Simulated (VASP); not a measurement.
Level of theory: LDA (Ceperley-Alder, Perdew-Zunger), VASP's LDA PAW potentials (set 64) (plane waves; VASP).

A VASP calculation is set up with these files.

### INCAR
```
# general
SYSTEM   = Ag2O
PREC     = Accurate
ENCUT    = 520
LREAL    = F   # projection in real space or not
LASPH    = T   # aspherical one-centre terms

# electronic loop
EDIFF    = 1E-8   # SCF stop (eV)
NELM     = 100   # most electronic steps
ALGO     = Normal   # blocked Davidson
LMAXMIX  = 4

# smearing
ISMEAR   = 0   # Gaussian
SIGMA    = 0.01   # width (eV)

# ions
IBRION   = 8
NSW      = 1   # most ionic steps

# output
LWAVE    = F
LCHARG   = F

# other
LEPSILON = T
```

**POSCAR**
```
Ag2O
1
    4.6397837844     0.0000000000     0.0000000000
    0.0000000000     4.6397837844     0.0000000000
    0.0000000000     0.0000000000     4.6397837844
Ag O
4 2
Direct
  0.7500000000   0.2500000000   0.7500000000
  0.2500000000   0.7500000000   0.7500000000
  0.7500000000   0.7500000000   0.2500000000
  0.2500000000   0.2500000000   0.2500000000
  0.0000000000   0.0000000000   0.0000000000
  0.5000000000   0.5000000000   0.5000000000
```

**KPOINTS**
```
Automatic mesh
0
Gamma
6 6 6
0 0 0
```

POTCAR, in this order: Ag O (LDA.64 set). Program: vasp_std.

What VASP printed:

File OUTCAR:
```
 ion  position               nearest neighbor table
   1  0.750  0.250  0.750-   5 2.01   6 2.01   4 3.28   2 3.28   3 3.28   3 3.28   4 3.28   2 3.28
                             3 3.28   3 3.28   2 3.28   4 3.28   4 3.28   2 3.28
   2  0.250  0.750  0.750-   5 2.01   6 2.01   4 3.28   1 3.28   3 3.28   3 3.28   4 3.28   1 3.28
                             4 3.28   4 3.28   1 3.28   3 3.28   3 3.28   1 3.28
   3  0.750  0.750  0.250-   5 2.01   6 2.01   4 3.28   1 3.28   2 3.28   1 3.28   2 3.28   1 3.28
                             4 3.28   1 3.28   2 3.28   4 3.28   2 3.28   4 3.28
   4  0.250  0.250  0.250-   5 2.01   6 2.01   3 3.28   1 3.28   2 3.28   1 3.28   2 3.28   2 3.28
                             3 3.28   2 3.28   1 3.28   3 3.28   1 3.28   3 3.28
   5  0.000  0.000  0.000-   1 2.01   2 2.01   3 2.01   4 2.01
   6  0.500  0.500  0.500-   1 2.01   2 2.01   3 2.01   4 2.01
  LATTYP: Found a simple cubic cell.
 ALAT       =     4.6397837844
 Subroutine PRICEL returns:
 Original cell was already a primitive cell.
 Subroutine GETGRP returns: Found 48 space group operations
The static configuration has the point symmetry T_d .
 The point group associated with its full space group is O_h .
The dynamic configuration has the point symmetry T_d .
 Subroutine INISYM returns: Found 48 space group operations
 Subroutine IBZKPT returns following result:
 Found     20 irreducible k-points:

 Following reciprocal coordinates:
            Coordinates               Weight
  0.000000  0.000000  0.000000      1.000000
  0.166667  0.000000  0.000000      6.000000
  0.333333  0.000000  0.000000      6.000000
  0.500000  0.000000  0.000000      3.000000
  0.166667  0.166667  0.000000     12.000000
  0.333333  0.166667  0.000000     24.000000
  0.500000  0.166667  0.000000     12.000000
  0.333333  0.333333  0.000000     12.000000
  0.500000  0.333333  0.000000     12.000000
  0.500000  0.500000  0.000000      3.000000
  0.166667  0.166667  0.166667      8.000000
  0.333333  0.166667  0.166667     24.000000
  0.500000  0.166667  0.166667     12.000000
  0.333333  0.333333  0.166667     24.000000
  0.500000  0.333333  0.166667     24.000000
  0.500000  0.500000  0.166667      6.000000
  0.333333  0.333333  0.333333      8.000000
  0.500000  0.333333  0.333333     12.000000
  0.500000  0.500000  0.333333      6.000000
  0.500000  0.500000  0.500000      1.000000
 Subroutine IBZKPT_HF returns following result:
   k-points           NKPTS =     20   k-points in BZ     NKDIM =     20   number of bands    NBANDS=     33
   number of dos      NEDOS =    301   number of ions     NIONS =      6
   total plane-waves  NPLWV =  46656
   dimension x,y,z NGX =    36 NGY =   36 NGZ =   36
   dimension x,y,z NGXF=    72 NGYF=   72 NGZF=   72
   ions per type =               4   2
   PREC   = accura    normal or accurate (medium, high low for compatibility)
   ISTART =      0    job   : 0-new  1-cont  2-samecut
   ICHARG =      2    charge: 1-file 2-atom 10-const
   ISPIN  =      1    spin polarized calculation?
   LNONCOLLINEAR =      F non collinear calculations
   LSORBIT =      F    spin-orbit coupling
   INIWAV =      1    electr: 0-lowe 1-rand  2-diag
   ENCUT  =  520.0 eV  38.22 Ry    6.18 a.u.   8.63  8.63  8.63*2*pi/ulx,y,z
   NELM   =    100;   NELMIN=  2; NELMDL= -5     # of ELM steps
   EDIFF  = 0.1E-07   stopping-criterion for ELM
   LREAL  =      F    real-space projection
   NLSPLINE    = F    spline interpolate recip. space projectors
   LMAXMIX     =    4 max onsite mixed and CHGCAR
   VOSKOWN=      0    Vosko Wilk Nusair interpolation
   EDIFFG = 0.1E-06   stopping-criterion for IOM
   NSW    =      1    number of steps for IOM
   NBLOCK =      1;   KBLOCK =      1    inner block; outer block
   IBRION =      8    ionic relax: 0-MD 1-quasi-New 2-CG
   NFREE  =      0    steps in history (QN), initial steepest desc. (CG)
   ISIF   =      2    stress and relaxation
   ISYM   =      2    0-nonsym 1-usesym 2-fastsym
   TEIN   =    0.0    initial temperature
   TEBEG  =    0.0;   TEEND  =   0.0 temperature during run
...
```

OUTCAR:
```


 HEAD OF MICROSCOPIC STATIC DIELECTRIC TENSOR (INDEPENDENT PARTICLE, excluding Hartree and local field effects)
 ------------------------------------------------------
           8.281457     0.000000    -0.000000
           0.000000     8.281457     0.000000
           0.000000     0.000000     8.281457
 ------------------------------------------------------

 MACROSCOPIC STATIC DIELECTRIC TENSOR (including local field effects in DFT)
 ------------------------------------------------------
           7.797752    -0.000000     0.000000
           0.000000     7.797752    -0.000000
           0.000000     0.000000     7.797752
 ------------------------------------------------------

 PIEZOELECTRIC TENSOR (including local field effects)  for field in x, y, z        (e  Angst)
          XX          YY          ZZ          XY          YZ          ZX
  --------------------------------------------------------------------------------
  x     0.00000    -0.00000     0.00000     0.00000     0.00000     0.00000
  y    -0.00000     0.00000    -0.00000     0.00000    -0.00000     0.00000
  z     0.00000     0.00000     0.00000     0.00000     0.00000     0.00000

 PIEZOELECTRIC TENSOR (including local field effects)  for field in x, y, z        (C/m^2)
          XX          YY          ZZ          XY          YZ          ZX
  --------------------------------------------------------------------------------
  x     0.00000    -0.00000     0.00000     0.00000     0.00000     0.00000
  y    -0.00000     0.00000    -0.00000     0.00000    -0.00000     0.00000
  z     0.00000     0.00000     0.00000     0.00000     0.00000     0.00000

 BORN EFFECTIVE CHARGES (including local field effects) (in |e|, cummulative output)
 ---------------------------------------------------------------------------------
 ion    1
    1     0.80619    -0.54637     0.54637
    2    -0.54637     0.80619    -0.54637
    3     0.54637    -0.54637     0.80619
 ion    2
    1     0.80619    -0.54637    -0.54637
    2    -0.54637     0.80619     0.54637
    3    -0.54637     0.54637     0.80619
 ion    3
    1     0.80619     0.54637    -0.54637
    2     0.54637     0.80619    -0.54637
    3    -0.54637    -0.54637     0.80619
 ion    4
    1     0.80619     0.54637     0.54637
    2     0.54637     0.80619     0.54637
    3     0.54637     0.54637     0.80619
 ion    5
    1    -1.61237     0.00000    -0.00000
    2     0.00000    -1.61237    -0.00000
    3     0.00000    -0.00000    -1.61237
 ion    6
    1    -1.61237     0.00000     0.00000
    2     0.00000    -1.61237     0.00000
    3     0.00000     0.00000    -1.61237

   1 f  =   18.054831 THz   113.441850 2PiTHz  602.244344 cm-1    74.668749 meV

   2 f  =   18.054831 THz   113.441850 2PiTHz  602.244344 cm-1    74.668749 meV

   3 f  =   18.054831 THz   113.441850 2PiTHz  602.244344 cm-1    74.668749 meV

   4 f  =   14.301172 THz    89.856914 2PiTHz  477.035751 cm-1    59.144869 meV

   5 f  =   14.301172 THz    89.856914 2PiTHz  477.035751 cm-1    59.144869 meV

   6 f  =   14.301172 THz    89.856914 2PiTHz  477.035751 cm-1    59.144869 meV

   7 f  =    8.273726 THz    51.985351 2PiTHz  275.981779 cm-1    34.217364 meV

   8 f  =    3.054968 THz    19.194927 2PiTHz  101.902747 cm-1    12.634325 meV

   9 f  =    3.054968 THz    19.194927 2PiTHz  101.902747 cm-1    12.634325 meV

  10 f  =    3.054968 THz    19.194927 2PiTHz  101.902747 cm-1    12.634325 meV

  11 f  =    1.828651 THz    11.489754 2PiTHz   60.997235 cm-1     7.562690 meV

  12 f  =    1.828651 THz    11.489754 2PiTHz   60.997235 cm-1     7.562690 meV

  13 f  =    1.222899 THz     7.683703 2PiTHz   40.791529 cm-1     5.057503 meV

  14 f  =    1.222899 THz     7.683703 2PiTHz   40.791529 cm-1     5.057503 meV

  15 f  =    1.222899 THz     7.683703 2PiTHz   40.791529 cm-1     5.057503 meV

  16 f/i=    0.002617 THz     0.016442 2PiTHz    0.087289 cm-1     0.010822 meV

  17 f/i=    0.002617 THz     0.016442 2PiTHz    0.087289 cm-1     0.010822 meV

  18 f/i=    0.002617 THz     0.016442 2PiTHz    0.087289 cm-1     0.010822 meV

 MACROSCOPIC STATIC DIELECTRIC TENSOR IONIC CONTRIBUTION
 ------------------------------------------------------
           0.585058     0.000000     0.000000
           0.000000     0.585058    -0.000000
          -0.000000    -0.000000     0.585058
 ------------------------------------------------------

 ELASTIC MODULI CONTR FROM IONIC RELAXATION (kBar)
 Direction    XX          YY          ZZ          XY          YZ          ZX
 --------------------------------------------------------------------------------
 XX          -0.0000      0.0000      0.0000      0.0000      0.0000     -0.0000
 YY           0.0000     -0.0000      0.0000      0.0000      0.0000      0.0000
 ZZ           0.0000      0.0000     -0.0000      0.0000      0.0000     -0.0000
 XY           0.0000      0.0000      0.0000   -528.2069     -0.0000     -0.0000
 YZ           0.0000      0.0000      0.0000     -0.0000   -528.2069     -0.0000
 ZX          -0.0000      0.0000     -0.0000     -0.0000     -0.0000   -528.2069
 --------------------------------------------------------------------------------
...
```
(Selected blocks of OUTCAR.)

The dielectric response may not be converged in the k-mesh; for small gaps it tends to come out too large.

The compound is Ag2O in the cuprite structure. It was relaxed first, which changed the volume by -6 %.
